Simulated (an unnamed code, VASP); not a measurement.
## GaC in two plane-wave programs

One calculation is typed for both programs; each brings its own data sets. How far apart do they land? The cell is generated by rule, not measured, and may not be a known phase. The cell is taken from a series of runs on this material, whose earlier steps may have relaxed, scaled, displaced or heated it; both programs get it as it stands.

Main program and level: unnamed code; plane waves, with VASP 6.6.1 beside it; PBEsol.

## Step 1: Starting point

It takes space group Pm-3m (No. 221, cubic). Conventional cell: a = 2.744 Å, b = 2.744 Å, c = 2.744 Å, α = 90.00°, β = 90.00°, γ = 90.00°. Nearest to Ga lie 8 C at 2.38 Å. Nearest to C lie 8 Ga at 2.38 Å. Farther neighbours are not listed.

## Step 2: unnamed code: single point, PBEsol, pair 1

The unnamed code runs on its default PAW (the set named soft_2) files.

A single point takes one fixed geometry, so differences don't come from the geometry; what else differs is listed under the comparison.

input.yaml

```yaml
crystal:
  lattice:
    - [2.7440355424, 0.0, 0.0]
    - [0.0, 2.7440355424, 0.0]
    - [0.0, 0.0, 2.7440355424]
  atoms:
    - { symbol: Ga, position: [0.0, 0.0, 0.0] }
    - { symbol: C, position: [0.5, 0.5, 0.5] }
kpoints:
  mp_grid: { grid: [16, 16, 16] }
hamiltonian:
  xc: pbesol
scf:
  occupations: { method: methfessel_paxton, width: 0.15 }
output:
  forces: true
  stress: true
  eigenvalues: true
```

The run is started by

```console
$ dft run input.yaml --threads 4 --pin off --max-ram 8192MiB --backend cpu --events-out ev --progress --plain --runs-dir out
```

Numbers of over 12 decimals in the logs are rounded to 6 here.

The program printed:

```text
Engine: dft, aarch64-unknown-linux-gnu
Pseudopotentials: kind: paw
Pseudopotential: Ga, paw, valence charge 13, recommended cutoff 420 eV (normal), Ga.paw
Pseudopotential: C, paw, valence charge 4, recommended cutoff 420 eV (normal), C.paw
Functional definition: PBEsol
  exchange = pbesol_x
  correlation = pbesol_c
Crystal: 2 atoms, lattice volume = 20.662 Å³
Basis set: ecut = 420 eV, 437 PW (Γ), exchange–correlation on 40×40×40 points (8 copies of the dense FFT grid, shifted against one another)
Bands: 13, of which v1, the nominal top of the filled ones, is band 9 counted from 1 (8 counted from 0)
Symmetry: 48 space group operations
Space group: Pm-3m (ITA 221), of the structure as read, at distance tolerance 2.7e-5 Å
k-points: 165 of 4096
Non-local potential: Ga, projectors of the file, l = 0: 2, l = 1: 2, l = 2: 3, l = 3: 1
Non-local potential: C, projectors of the file, l = 0: 2, l = 1: 2, l = 2: 1
PAW form: soft (Blöchl's): semilocal exchange-correlation on the pseudo side does not see the compensation charge
PAW frozen core: Ga, regenerated for the run's functional, and the local potential with it (the file was generated under x = pbe(κ = 0.804, μ = 0.219515), c = pbe(β = 0.066725))
PAW frozen core: C, regenerated for the run's functional, and the local potential with it (the file was generated under x = pbe(κ = 0.804, μ = 0.219515), c = pbe(β = 0.066725))
PAW one-centre angular grid: Ga, 590 points (default); XC on 64 Gauss nodes
PAW one-centre angular grid: C, 110 points (default); XC on 64 Gauss nodes
Initial density: superposition of atomic densities (neutral atoms: chi_scale 0, normalization atom), corrected by the library's trained network
Initial wavefunctions: pseudopotential atomic-orbital guess
Functional: x = pbesol(κ = 0.804, μ = 0.123457), c = pbesol(β = 0.046)
SCF iter   1: F=—  HF=-3986.142911 eV  |F-HF|=—  |Δ(HF+E_count)|=         —  Δρ=1.70e-2  dr2=6.92e-2  ethr=1.77e-3  ⟨swp⟩=4.6  Hψ=10693  notcnv=0
preconditioner: auto → none  [metal: Δε(μ)=0.020 eV  Ē_g=17.965 eV  σ=0.150 eV  W_gap=0.11  n_scr=6 (ndim 8)  ℏωp=33.7 eV  f_vac=0.000  D(μ)=0.97/eV (n_scr^D=6)  sad-step TF]
SCF iter   2: F=—  HF=-3986.133942 eV  |F-HF|=—  |Δ(HF+E_count)|=   8.97e-3  S|Δr|=    0.00e0  Δρ=1.20e-2  dr2=3.67e-2  ethr=4.07e-4  ⟨swp⟩=1.0  Hψ=3468  notcnv=0
SCF iter   3: F=—  HF=-3986.124299 eV  |F-HF|=—  |Δ(HF+E_count)|=   9.64e-3  S|Δr|=    0.00e0  Δρ=2.45e-3  dr2=7.28e-4  ethr=2.16e-4  ⟨swp⟩=1.9  Hψ=2389  notcnv=0
SCF iter   4: F=—  HF=-3986.123852 eV  |F-HF|=—  |Δ(HF+E_count)|=   4.46e-4  S|Δr|=    0.00e0  Δρ=6.09e-4  dr2=2.77e-5  ethr=4.28e-6  ⟨swp⟩=2.1  Hψ=3592  notcnv=0
SCF iter   5: F=—  HF=-3986.123853 eV  |F-HF|=—  |Δ(HF+E_count)|=   7.11e-7  S|Δr|=    0.00e0  Δρ=1.01e-4  dr2=5.61e-7  ethr=1.63e-7  ⟨swp⟩=2.0  Hψ=3392  notcnv=0
SCF iter   6: F=-3986.123854 eV  HF=-3986.123854 eV  |F-HF|=7.29e-9  |Δ(HF+E_count)|=   9.22e-7  S|Δr|=    0.00e0  Δρ=1.04e-5  dr2=7.03e-9  ethr=5.88e-10  ⟨swp⟩=5.7  Hψ=9987  notcnv=0
SCF 1 converged in 6 iterations: F = -3986.123854 eV  dr2 = 7.03e-9
  greatest PAW one-centre occupation: 0.995 electrons in one spin orbital (limit 2), on the Ga atom at site 0 (counted from 0), in its partial waves of l = 2
SCF converged after 6 iterations
Stability not checked: this state was not tested for a lower state beside it, because cold or Methfessel-Paxton smearing, or corrected tetrahedra, fill the levels in a way that the test cannot read (fill_not_monotonic; see scf.lower_state_search)
Free energy (F): -3986.123854 eV
Harris-Foulkes:  -3986.123854 eV  (|F-HF|=7.29e-9)
Internal energy: -3986.123989 eV  (E = F + TS)
E sigma→0 (E₀):  -3986.123888 eV
Entropy (-TS):   0.000134 eV (0.067 meV/atom)
Fermi energy:    12.980273 eV
--- Per-component energies (eV) ---
  E_band       = 27.799105
  E_kinetic    = 198.683380
  E_local      = -1678.807918  (includes V_loc(G=0)·N_el)
  E_nonlocal   = 456.187301
  E_hartree    = 794.161961
  E_xc         = -115.493884
  E_vxc        = -116.544114  (∫ρ·V_xc dr)
  E_paw        = -2045.672753  (= ΣΔE_a)
  E_vpaw       = -420.044335  (= ΣTr[D̂ρ^β])
  E_aug_tail   = -0.000067  (compensation charges beyond the density's cutoff)
  E_ewald      = -1596.066086
  E_core_change = 0.884078  (= ΣΔE_core)
  E_smearing   = 0.000134  (= −TS)
  E_closure    = 0.000000  (closes the sum)
  Σ components = -3986.123854   (vs F -3986.123854, Δ=0.00e0)
--- Forces (eV/Å), atoms counted from 1 ---
  atom   1  Ga    -0.00000000     0.00000000    -0.00000000
  atom   2  C      0.00000000    -0.00000000    -0.00000000
  max |Σ_I F_I| component: 1.00e-30 eV/Å
--- Stress (GPa, compression-positive) ---
        4.729053      -0.000000      -0.000000
        0.000000       4.729053       0.000000
       -0.000000       0.000000       4.729053
  P = ⅓ Tr σ = 4.7291 GPa (47.291 kbar)
--- Band table (eV; the first three rows and the last of 165) ---
  k-point 0: bands = [... 5 lower, -1.8829, 12.5977, 12.5977, 12.5977, 14.6023, 21.7930, 21.7930, 27.3557]
  k-point 1: bands = [... 5 lower, -1.8822, 11.9271, 12.6564, 12.6564, 15.0097, 21.8585, 22.0159, 27.2000]
  k-point 2: bands = [... 5 lower, -1.8805, 10.6137, 12.8269, 12.8269, 15.6231, 22.0549, 22.4558, 26.7410]
  k-point 164: bands = [... 5 lower, 5.8414, 10.5124, 10.5124, 10.5124, 13.7195, 13.7195, 13.7195, 15.4604]
```

Run time: 0.69 s. Hardware: 4 threads of Arm Neoverse V2, shared host; peak memory 0.33 GiB.

The run ends at a pressure of 4.73 GPa.

## Step 3: VASP: single point, PBEsol, pair 1

The same cell, functional, mesh and smearing now go to VASP, with its own data sets.

Lines of VASP's logs that name or quote its potential files are left out.

INCAR

```
SYSTEM = GaC
PREC = Accurate
ENCUT = 600
EDIFF = 1E-06
NELM = 120
ISMEAR = 1
SIGMA = 0.15
LREAL = .FALSE.
ALGO = Normal
GGA = PS
NBANDS = 14
LORBIT = 11
LWAVE = .FALSE.
LCHARG = .FALSE.
ISIF = 2
LASPH = .TRUE.
GGA_COMPAT = .FALSE.
```

POSCAR

```
GaC
1.0
    2.7440355424      0.0000000000      0.0000000000
    0.0000000000      2.7440355424      0.0000000000
    0.0000000000      0.0000000000      2.7440355424
Ga C
1 1
Direct
    0.0000000000      0.0000000000      0.0000000000
    0.5000000000      0.5000000000      0.5000000000
```

KPOINTS

```
Automatic mesh
0
Gamma
16 16 16
0 0 0
```

Potentials, in the order of the species: Ga_d and C (PBE family, release 64).

The run is started by

```console
$ mpirun -np 1 vasp_std
```

The program printed:

```text
[banner, memory and clock lines left out]
running    1 mpi-ranks, on    1 nodes
 distrk:  each k-point on    1 cores,    1 groups
 distr:  one band on    1 cores,    1 groups

 POSCAR found type information on POSCAR GaC
 POSCAR found :  2 types and       2 ions
|                                                                             |
|               ----> ADVICE to this user running VASP <----                  |
|                                                                             |
|     You enforced a specific xc type in the INCAR file but a different       |
|     [... a line on the potential file left out ...]
|     I HOPE YOU KNOW WHAT YOU ARE DOING!                                     |
|                                                                             |

 LDA part: xc-table for (Slater+PW92), standard interpolation
 POSCAR, INCAR and KPOINTS ok, starting setup
 FFT: planning ... GRIDC
 FFT: planning ... GRID_SOFT
 FFT: planning ... GRID
 WAVECAR not read
 entering main loop
       N       E                     dE             d eps       ncg     rms          rms(c)
DAV:   1     0.646799296192E+02    0.64680E+02   -0.90075E+03  5256   0.228E+03
DAV:   2    -0.559879647084E+01   -0.70279E+02   -0.66052E+02  5168   0.323E+02
DAV:   3    -0.974738871984E+01   -0.41486E+01   -0.40676E+01  5454   0.631E+01
DAV:   4    -0.979758281121E+01   -0.50194E-01   -0.50149E-01  5284   0.677E+00
DAV:   5    -0.979823478815E+01   -0.65198E-03   -0.65195E-03  5462   0.741E-01    0.346E+00
DAV:   6    -0.925345299185E+01    0.54478E+00   -0.10108E+00  6388   0.283E+01    0.106E+00
DAV:   7    -0.923907996271E+01    0.14373E-01   -0.67446E-02  4730   0.248E+00    0.674E-01
DAV:   8    -0.922855258222E+01    0.10527E-01   -0.11909E-02  6158   0.114E+00    0.163E-01
DAV:   9    -0.922821960174E+01    0.33298E-03   -0.10682E-03  6378   0.716E-01    0.402E-02
DAV:  10    -0.922820830788E+01    0.11294E-04   -0.65815E-05  5294   0.857E-02    0.640E-03
DAV:  11    -0.922820651655E+01    0.17913E-05   -0.35056E-06  5320   0.228E-02    0.252E-03
DAV:  12    -0.922820678193E+01   -0.26537E-06   -0.23805E-07  2730   0.668E-03
   1 F= -.92282068E+01 E0= -.92282602E+01  d E =0.160126E-03
```

OUTCAR, selected parts (step 3):

```text
ion  position               nearest neighbor table
   1  0.000  0.000  0.000-   2 2.38   2 2.38   2 2.38   2 2.38   2 2.38   2 2.38   2 2.38   2 2.38

  LATTYP: Found a simple cubic cell.
 ALAT       =     2.7440355424

 Subroutine GETGRP returns: Found 48 space group operations
 (whereof 48 operations were pure point group operations)

The static configuration has the point symmetry O_h .

 Found    165 irreducible k-points:

   k-points           NKPTS =    165   k-points in BZ     NKDIM =    165   number of bands    NBANDS=     14

   dimension x,y,z NGX =    24 NGY =   24 NGZ =   24
   dimension x,y,z NGXF=    48 NGYF=   48 NGZF=   48

   ENCUT  =  600.0 eV  44.10 Ry    6.64 a.u.   5.48  5.48  5.48*2*pi/ulx,y,z

   NELECT =      17.0000    total number of electrons

 k-points in reciprocal lattice and weights: Automatic mesh
   0.00000000  0.00000000  0.00000000       0.000
   0.06250000  0.00000000  0.00000000       0.001
   0.12500000  0.00000000  0.00000000       0.001
   0.18750000  0.00000000  0.00000000       0.001
   0.25000000  0.00000000  0.00000000       0.001
   0.31250000  0.00000000  0.00000000       0.001
   0.37500000  0.00000000  0.00000000       0.001
   0.43750000  0.00000000  0.00000000       0.001
   0.50000000  0.00000000  0.00000000       0.001
[...]
0.50000000  0.50000000  0.43750000       0.001
   0.50000000  0.50000000  0.50000000       0.000

 average (electrostatic) potential at core
       1 -62.1347       2 -47.4477

 E-fermi :   8.2079

 k-point     1 :       0.0000    0.0000    0.0000
  band No.  band energies     occupation
    ...
      5      -6.6025      2.00000
      6      -6.6025      2.00000
      7       7.8265      2.00191
      8       7.8265      2.00191
      9       7.8265      2.00191
     10       9.8337     -0.00000
     11      17.0609      0.00000
     12      17.0609      0.00000
     13      22.5917      0.00000
     14      22.5917      0.00000

 k-point     2 :       0.0625    0.0000    0.0000
  band No.  band energies     occupation
    ...
      5      -6.6097      2.00000
      6      -6.6019      2.00000
      7       7.1554      2.00000
      8       7.8849      2.00942
      9       7.8849      2.00942
     10      10.2410     -0.00000
     11      17.1267      0.00000
     12      17.2835      0.00000
     13      22.4346      0.00000
     14      22.4347      0.00000

 k-point     3 :       0.1250    0.0000    0.0000
  band No.  band energies     occupation
    ...
      5      -6.6301      2.00000
      6      -6.6001      2.00000
      7       5.8415      2.00000
      8       8.0555      2.05348
      9       8.0555      2.05348
     10      10.8542     -0.00000
     11      17.3244      0.00000
     12      17.7191      0.00000
     13      21.9763      0.00000
     14      21.9763      0.00000

  Total        0.6567118      0.6567118      0.6567118      0.0000000      0.0000000     -0.0000000
  in kB       50.9232606     50.9232606     50.9232606      0.0000000      0.0000000     -0.0000000
  external PRESSURE =      50.9232606 kB  Pullay stress =       0.0000000 kB

  energy-cutoff  :      600.00
  volume of cell :       20.66
      direct lattice vectors                 reciprocal lattice vectors
     2.744035542  0.000000000  0.000000000     0.364426767  0.000000000  0.000000000
     0.000000000  2.744035542  0.000000000     0.000000000  0.364426767  0.000000000
     0.000000000  0.000000000  2.744035542     0.000000000  0.000000000  0.364426767

 POSITION                                       TOTAL-FORCE (eV/Angst)
 -----------------------------------------------------------------------------------
      0.00000      0.00000      0.00000         0.000000      0.000000      0.000000
      1.37202      1.37202      1.37202         0.000000      0.000000      0.000000
 -----------------------------------------------------------------------------------
    total drift:                                0.000000      0.000000      0.000000

  FREE ENERGIE OF THE ION-ELECTRON SYSTEM (eV)
  ---------------------------------------------------
  free  energy   TOTEN  =        -9.2282067819 eV

  energy  without entropy=       -9.2283669076  energy(sigma->0) =       -9.22826016

 total charge
# of ion       s       p       d       tot
------------------------------------------
    1        0.863   0.684  10.094  11.641
    2        0.977   1.212   0.000   2.189
--------------------------------------------------
tot          1.840   1.896  10.094  13.830

[... 3 further parts left out ...]
```

The run ends at a pressure of 5.09 GPa.

## Step 4: Side by side

Known differences besides the potentials themselves: the cutoff is 420 eV in the unnamed code and 600 eV in VASP; the unnamed code makes its cores anew for this functional, VASP keeps those of its PBE data sets. Total energies have different zeros and are not compared.

Both answers:

| quantity | unnamed code | VASP | difference |
| --- | --- | --- | --- |
| pressure (GPa) | 4.73 | 5.09 | -0.36 |

## Step 5: VASP: single point, PBEsol, pair 2

With cell and atoms fixed, the geometry can't cause a difference; cores, projectors, grids and the points listed under the comparison can. The cell compared in this pair holds 21.62 Å³, against 20.66 Å³ for the pair before.

INCAR is that of step 3.

POSCAR

```
GaC
1.0
    2.7858292992      0.0000000000      0.0000000000
    0.0000000000      2.7858292992      0.0000000000
    0.0000000000      0.0000000000      2.7858292992
Ga C
1 1
Direct
    0.0000000000      0.0000000000      0.0000000000
    0.5000000000      0.5000000000      0.5000000000
```

KPOINTS is that of step 3.

The run is started by

```console
$ mpirun -np 1 vasp_std
```

The program printed:

```text
[banner, memory and clock lines left out]
running    1 mpi-ranks, on    1 nodes
[...]
[... a notice as in an earlier step ...]

 LDA part: xc-table for (Slater+PW92), standard interpolation
 POSCAR, INCAR and KPOINTS ok, starting setup
[...]
entering main loop
       N       E                     dE             d eps       ncg     rms          rms(c)
DAV:   1     0.678179990966E+02    0.67818E+02   -0.89495E+03  5120   0.225E+03
DAV:   2    -0.517110639198E+01   -0.72989E+02   -0.68434E+02  5162   0.331E+02
DAV:   3    -0.970540061529E+01   -0.45343E+01   -0.44461E+01  5472   0.651E+01
DAV:   4    -0.976255878929E+01   -0.57158E-01   -0.57102E-01  5322   0.731E+00
[...]
DAV:  10    -0.923797414232E+01    0.74507E-05   -0.48759E-05  5244   0.706E-02    0.654E-03
DAV:  11    -0.923797309900E+01    0.10433E-05   -0.16261E-06  4790   0.133E-02    0.114E-03
DAV:  12    -0.923797330139E+01   -0.20239E-06   -0.14566E-07  2688   0.418E-03
   1 F= -.92379733E+01 E0= -.92381293E+01  d E =0.467985E-03
```

OUTCAR, selected parts (step 5):

```text
  Total       -0.2385691     -0.2385691     -0.2385691     -0.0000000      0.0000000      0.0000000
  in kB      -17.6791432    -17.6791432    -17.6791432     -0.0000000      0.0000000      0.0000000
  external PRESSURE =     -17.6791432 kB  Pullay stress =       0.0000000 kB

 POSITION                                       TOTAL-FORCE (eV/Angst)
 -----------------------------------------------------------------------------------
      0.00000      0.00000      0.00000         0.000000      0.000000      0.000000
      1.39291      1.39291      1.39291         0.000000      0.000000      0.000000
 -----------------------------------------------------------------------------------
    total drift:                                0.000000      0.000000      0.000000

  FREE ENERGIE OF THE ION-ELECTRON SYSTEM (eV)
  ---------------------------------------------------
  free  energy   TOTEN  =        -9.2379733014 eV

  energy  without entropy=       -9.2384412864  energy(sigma->0) =       -9.23812930

[... 1 part as in an earlier step ...]

[... 2 further parts left out ...]
[key lines of the parts left out:]
E-fermi :   7.6331
```

The run ends at a pressure of -1.77 GPa.

(Part 1 of 2 ends here.)

[Lines on the potential files, build, host, timing and source positions are cut from VASP's logs without a mark.]

[Logs are printed without paths, hosts, clocks, repeated set-up lines and the standing remarks that a program may print on its own settings, such as how far it seeks lower states.]

[Hosts, paths, dates, database ids (printed as entryN), source tags and the programs' standing remarks are cut or masked in the printed files.]

[VASP runs that did not converge can be left out without a line of their own.]
